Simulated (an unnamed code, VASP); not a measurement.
# Cross-check of GaHNCl (H-GaN-Cl chair, 3 layers, AB) between VASP and the unnamed code, part 2 of 2

Wanted: the spread between two codes on one cell, functional and k mesh.  The cell is taken from a series of runs on this material, whose earlier steps may have relaxed or scaled it; both programs get it as it stands.

VASP 6.6.1 and the unnamed code.

So far: The structure; the unnamed code: relaxation, LDA.

### 3. VASP: single point, LDA

Level of this step: LDA; plane waves and PAW (Cl, N, Ga_d, H) (VASP).

The same cell, functional (in two slightly different forms), mesh and smearing now go to VASP, with its own data sets and cutoff.

Lines of VASP's logs that name or quote its potential files are left out.

File INCAR:

```
SYSTEM = GaHNCl
PREC = Accurate
ENCUT = 520
EDIFF = 1E-06
NELM = 120
ISMEAR = -1
SIGMA = 0.05
LREAL = .FALSE.
ALGO = Normal
GGA = CA
NBANDS = 51
LORBIT = 11
LWAVE = .FALSE.
LCHARG = .FALSE.
ISIF = 2
LDIPOL = .TRUE.
IDIPOL = 3
DIPOL = 0.5 0.5 0.501
LVHAR = .TRUE.
LASPH = .TRUE.
GGA_COMPAT = .FALSE.
EFERMI = MIDGAP
NELMDL = -8
KPAR = 2
```

File POSCAR:

```
GaHNCl
1.0
    3.1845000000      0.0000000000      0.0000000000
   -1.5922500000      2.7578580000      0.0000000000
    0.0000000000      0.0000000000     65.2100000000
Cl N Ga H
3 3 3 3
Direct
    0.6666666667      0.3333333333      0.3688084650
    0.0000000000      0.0000000000      0.4700710474
    0.6666666667      0.3333333333      0.5713336451
    0.6666666667      0.3333333333      0.3953381383
    0.0000000000      0.0000000000      0.4966007207
    0.6666666667      0.3333333333      0.5978633185
    0.3333333333      0.6666666667      0.4052036958
    0.6666666667      0.3333333333      0.5064662935
    0.3333333333      0.6666666667      0.6077288759
    0.3333333333      0.6666666667      0.4286663549
    0.6666666667      0.3333333333      0.5299289526
    0.3333333333      0.6666666667      0.6311915350
```

File KPOINTS:

```
Automatic mesh
0
Gamma
10 10 1
0 0 0
```

PAW data sets: Cl, N, Ga_d and H (LDA family, release 64).

Started as:

```bash
$ mpirun -np 2 vasp_std
```

Numbers of over 12 decimals in the logs are rounded to 6 here.

Output:

```text
[banner, memory and clock lines left out]
running    2 mpi-ranks, on    1 nodes
 distrk:  each k-point on    1 cores,    2 groups
 distr:  one band on    1 cores,    1 groups

 POSCAR found type information on POSCAR ClN GaH
 POSCAR found :  4 types and      12 ions
 LDA part: xc-table for (Slater(with rela. corr.)+CA(PZ))
 , standard interpolation
|                                                                             |
|           W    W    AA    RRRRR   N    N  II  N    N   GGGG   !!!           |
|           W    W   A  A   R    R  NN   N  II  NN   N  G    G  !!!           |
|           W    W  A    A  R    R  N N  N  II  N N  N  G       !!!           |
|           W WW W  AAAAAA  RRRRR   N  N N  II  N  N N  G  GGG   !            |
|           WW  WW  A    A  R   R   N   NN  II  N   NN  G    G                |
|           W    W  A    A  R    R  N    N  II  N    N   GGGG   !!!           |
|                                                                             |
|     One of the lattice vectors is very long (>50 A), but AMIN is rather     |
|     large. This can spoil convergence since charge sloshing might occur     |
|     along the long lattice vector. If problems with convergence are         |
|     observed, try to decrease AMIN to a smaller value (e.g. 0.01).          |
|     Note: This warning only applies if the self-consistency cycle is        |
|     used.                                                                   |
|                                                                             |

 POSCAR, INCAR and KPOINTS ok, starting setup
 FFT: planning ... GRIDC
 FFT: planning ... GRID_SOFT
 FFT: planning ... GRID
 WAVECAR not read
 entering main loop
       N       E                     dE             d eps       ncg     rms          rms(c)
DAV:   1     0.715566954593E+03    0.71557E+03   -0.33000E+04  1612   0.139E+03
DAV:   2     0.812270413342E+02   -0.63434E+03   -0.60718E+03  1879   0.331E+02
DAV:   3    -0.489316261902E+02   -0.13016E+03   -0.12598E+03  1829   0.152E+02
DAV:   4    -0.594094676496E+02   -0.10478E+02   -0.10252E+02  2079   0.464E+01
DAV:   5    -0.597152386537E+02   -0.30577E+00   -0.30455E+00  1920   0.727E+00
DAV:   6    -0.597234483476E+02   -0.82097E-02   -0.81980E-02  2202   0.136E+00
DAV:   7    -0.597237817892E+02   -0.33344E-03   -0.33339E-03  2088   0.180E-01
DAV:   8    -0.597237865636E+02   -0.47745E-05   -0.47737E-05  2242   0.265E-02    0.248E+01
DAV:   9    -0.546287262356E+02    0.50951E+01   -0.11055E+01  2242   0.408E+01    0.118E+01
DAV:  10    -0.543778798670E+02    0.25085E+00   -0.48237E+00  1677   0.963E+00    0.651E+00
DAV:  11    -0.543718559288E+02    0.60239E-02   -0.11256E+00  2120   0.612E+00    0.131E+00
DAV:  12    -0.543254342002E+02    0.46422E-01   -0.15635E-01  1819   0.352E+00    0.678E-01
DAV:  13    -0.543256757531E+02   -0.24155E-03   -0.51660E-02  1968   0.109E+00    0.331E-01
DAV:  14    -0.543249345864E+02    0.74117E-03   -0.55139E-03  1734   0.486E-01    0.167E-01
[...]
DAV:  22    -0.543260281018E+02   -0.82387E-04   -0.52425E-06  1432   0.724E-03    0.187E-03
DAV:  23    -0.543260609009E+02   -0.32799E-04   -0.76132E-07  1309   0.318E-03    0.166E-03
DAV:  24    -0.543260943159E+02   -0.33415E-04   -0.52576E-07  1211   0.248E-03    0.846E-04
DAV:  25    -0.543261105724E+02   -0.16257E-04   -0.25426E-07  1253   0.152E-03    0.680E-04
DAV:  26    -0.543261218648E+02   -0.11292E-04   -0.23657E-07  1188   0.140E-03    0.385E-04
DAV:  27    -0.543261242252E+02   -0.23604E-05   -0.38198E-08  1232   0.830E-04    0.245E-04
DAV:  28    -0.543261267512E+02   -0.25260E-05   -0.38309E-08  1207   0.639E-04    0.131E-04
DAV:  29    -0.543261274325E+02   -0.68132E-06   -0.60270E-09  1088   0.403E-04
   1 F= -.54326127E+02 E0= -.54325331E+02  d E =-.159275E-02
```

From OUTCAR (step 3):

```text
ion  position               nearest neighbor table
   1  0.667  0.333  0.369-   4 1.73
   2  0.000  0.000  0.470-   5 1.73
   3  0.667  0.333  0.571-   6 1.73
   4  0.667  0.333  0.395-   1 1.73   7 1.95   7 1.95   7 1.95
   5  0.000  0.000  0.497-   2 1.73   8 1.95   8 1.95   8 1.95
   6  0.667  0.333  0.598-   3 1.73   9 1.95   9 1.95   9 1.95
   7  0.333  0.667  0.405-  10 1.53   4 1.95   4 1.95   4 1.95
   8  0.667  0.333  0.506-  11 1.53   5 1.95   5 1.95   5 1.95
   9  0.333  0.667  0.608-  12 1.53   6 1.95   6 1.95   6 1.95
  10  0.333  0.667  0.429-   7 1.53
  11  0.667  0.333  0.530-   8 1.53
  12  0.333  0.667  0.631-   9 1.53

  LATTYP: Found a hexagonal cell.
 ALAT       =     3.1845000000
 C/A-ratio  =    20.4773119799

 Subroutine GETGRP returns: Found  6 space group operations
 (whereof  6 operations were pure point group operations)

The static configuration has the point symmetry C_3v.

 Found     14 irreducible k-points:

   k-points           NKPTS =     14   k-points in BZ     NKDIM =     14   number of bands    NBANDS=     51

   dimension x,y,z NGX =    24 NGY =   24 NGZ =  486
   dimension x,y,z NGXF=    48 NGYF=   48 NGZF=  972

   ENCUT  =  520.0 eV  38.22 Ry    6.18 a.u.   5.92  5.92121.25*2*pi/ulx,y,z

   NELECT =      78.0000    total number of electrons

 k-points in reciprocal lattice and weights: Automatic mesh
   0.00000000  0.00000000  0.00000000       0.010
   0.10000000  0.00000000  0.00000000       0.060
   0.20000000  0.00000000  0.00000000       0.060
   0.30000000  0.00000000  0.00000000       0.060
   0.40000000 -0.00000000  0.00000000       0.060
   0.50000000  0.00000000  0.00000000       0.030
   0.10000000  0.10000000  0.00000000       0.060
   0.20000000  0.10000000  0.00000000       0.120
   0.30000000  0.10000000  0.00000000       0.120
[...]
0.40000000  0.20000000  0.00000000       0.060
   0.30000000  0.30000000  0.00000000       0.060

 dipolmoment           0.000000      0.000000      0.104035 electrons x Angstroem

 average (electrostatic) potential at core
       1-103.6532       2-103.0573       3-102.2680       4 -73.1623       5 -72.5617
       6 -71.7377       7 -74.6310       8 -74.0376       9 -73.2078      10 -38.8633
      11 -38.2720      12 -37.4308

 E-fermi :  -2.2363

 k-point     1 :       0.0000    0.0000    0.0000
  band No.  band energies     occupation
    ...
     35      -3.7519      2.00000
     36      -3.1493      2.00000
     37      -3.1493      2.00000
     38      -2.3521      1.82067
     39      -2.3521      1.82067
     40      -2.1806      0.49492
     41      -1.4453      0.00000
     42      -0.7178      0.00000
     43      -0.5598      0.00000
     44       0.0342      0.00000
    ...

 k-point     2 :       0.1000    0.0000    0.0000
  band No.  band energies     occupation
    ...
     35      -3.8571      2.00000
     36      -3.5788      2.00000
     37      -3.2546      2.00000
     38      -2.7821      1.99996
     39      -2.4575      1.97636
     40      -1.8695      0.00130
     41      -1.1030      0.00000
     42      -0.4050      0.00000
     43      -0.1745      0.00000
     44       0.3055      0.00000
    ...

 k-point     3 :       0.2000    0.0000    0.0000
  band No.  band energies     occupation
    ...
     35      -4.4945      2.00000
     36      -4.1178      2.00000
     37      -3.7049      2.00000
     38      -3.5155      2.00000
     39      -2.7187      1.99987
     40      -1.4228      0.00000
     41      -0.7025      0.00000
     42       0.1809      0.00000
     43       0.4365      0.00000
     44       1.0598      0.00000
    ...

  Total        3.2237242      3.2237244      6.7754402      0.0000000      0.0000000      0.0000000
  in kB        9.0186411      9.0186417     18.9548673      0.0000000      0.0000000      0.0000000
  external PRESSURE =      12.3307167 kB  Pullay stress =       0.0000000 kB

  energy-cutoff  :      520.00
  volume of cell :      572.70
      direct lattice vectors                 reciprocal lattice vectors
     3.184500000  0.000000000  0.000000000     0.314021039  0.181300125  0.000000000
    -1.592250000  2.757858000  0.000000000     0.000000000  0.362600250  0.000000000
     0.000000000  0.000000000 65.210000000     0.000000000  0.000000000  0.015335071

 POSITION                                       TOTAL-FORCE (eV/Angst)
 -----------------------------------------------------------------------------------
      1.59225      0.91929     24.05000        -0.000000     -0.000000     -0.822203
      0.00000      0.00000     30.65333        -0.000000     -0.000000     -0.925052
      1.59225      0.91929     37.25667         0.000000     -0.000000     -0.981759
      1.59225      0.91929     25.78000         0.000000     -0.000000     -0.043100
      0.00000      0.00000     32.38333         0.000000     -0.000000     -0.017086
      1.59225      0.91929     38.98667        -0.000000      0.000000     -0.015628
     -0.00000      1.83857     26.42333         0.000000      0.000000      0.553146
      1.59225      0.91929     33.02667        -0.000000     -0.000000      0.554603
     -0.00000      1.83857     39.63000         0.000000     -0.000000      0.610611
     -0.00000      1.83857     27.95333        -0.000000     -0.000000      0.401715
      1.59225      0.91929     34.55667        -0.000000     -0.000000      0.405783
     -0.00000      1.83857     41.16000        -0.000000     -0.000000      0.278969
 -----------------------------------------------------------------------------------
    total drift:                                0.000002     -0.000001      0.000014

  FREE ENERGIE OF THE ION-ELECTRON SYSTEM (eV)
  ---------------------------------------------------
  free  energy   TOTEN  =       -54.3261274325 eV

  energy  without entropy=      -54.3245346795  energy(sigma->0) =      -54.32533106

 vacuum level on the upper side and lower side of the slab         3.513         1.369

 total charge
# of ion       s       p       d       tot
------------------------------------------
    1        1.609   3.449   0.000   5.059
    2        1.610   3.444   0.000   5.055
    3        1.611   3.443   0.000   5.054
    4        1.223   2.462   0.000   3.685
    5        1.222   2.463   0.000   3.685
    6        1.222   2.463   0.000   3.686
    7        0.846   0.965  10.128  11.939
    8        0.845   0.964  10.128  11.937
    9        0.845   0.967  10.128  11.939
   10        0.521   0.012   0.000   0.533
   11        0.522   0.012   0.000   0.534
   12        0.523   0.011   0.000   0.535
--------------------------------------------------
tot         12.600  20.655  30.384  63.639

[... 3 further parts left out ...]
```

The gap is read on the k-mesh alone, so it is an upper bound where the band edges lie off the mesh.

### 4. Differences

Known differences besides the PAW data sets themselves: the two LDA forms differ slightly; the unnamed code cuts the interaction across the vacuum, VASP repeats the sheet with a dipole correction; the cutoff is 420 eV in the unnamed code and 520 eV in VASP; the unnamed code makes its cores anew for this functional, VASP keeps those of its LDA data sets. Total energies have different zeros and are not compared.

Forces on 10 of the 12 atoms, picked by the larger force of the two programs (eV/Å; atoms numbered as in POSCAR):

| atom | unnamed code x, y, z | VASP x, y, z |
| --- | --- | --- |
| Cl1 | 0.000, 0.000, -0.903 | 0.000, 0.000, -0.822 |
| Cl2 | 0.000, 0.000, -1.006 | 0.000, 0.000, -0.925 |
| Cl3 | 0.000, 0.000, -1.063 | 0.000, 0.000, -0.982 |
| N6 | 0.000, 0.000, 0.142 | 0.000, 0.000, -0.016 |
| Ga7 | 0.000, 0.000, 0.497 | 0.000, 0.000, 0.553 |
| Ga8 | 0.000, 0.000, 0.499 | 0.000, 0.000, 0.555 |
| Ga9 | 0.000, 0.000, 0.549 | 0.000, 0.000, 0.611 |
| H10 | 0.000, 0.000, 0.384 | 0.000, 0.000, 0.402 |
| H11 | 0.000, 0.000, 0.389 | 0.000, 0.000, 0.406 |
| H12 | 0.000, 0.000, 0.262 | 0.000, 0.000, 0.279 |

The forces differ by 54 meV/Å r.m.s., which is 16.3 % of the r.m.s. force of 0.33 eV/Å (both taken over all components).

### 5. Results

```json
{
  "r.m.s. force difference (single point, LDA)": "16 % of the r.m.s. force"
}
```

**Reading.** The r.m.s. force difference is 16 % of the r.m.s. force (single point, LDA), beyond the 3 % picked in this series as the mark of a large difference. No further run finished for the single point, LDA pair, so its cause stays open. 1 further run on this material is not shown. Differences of this kind measure data sets and numerical settings, not the functional's error against experiment.

[Lines on the potential files, build, host, timing and source positions are cut from VASP's logs without a mark.]

[Logs are printed without paths, hosts, clocks, repeated set-up lines and the standing remarks that a program may print on its own settings, such as how far it seeks lower states.]

[Hosts, paths, dates, database ids (printed as entryN), source tags and the programs' standing remarks are cut or masked in the printed files.]
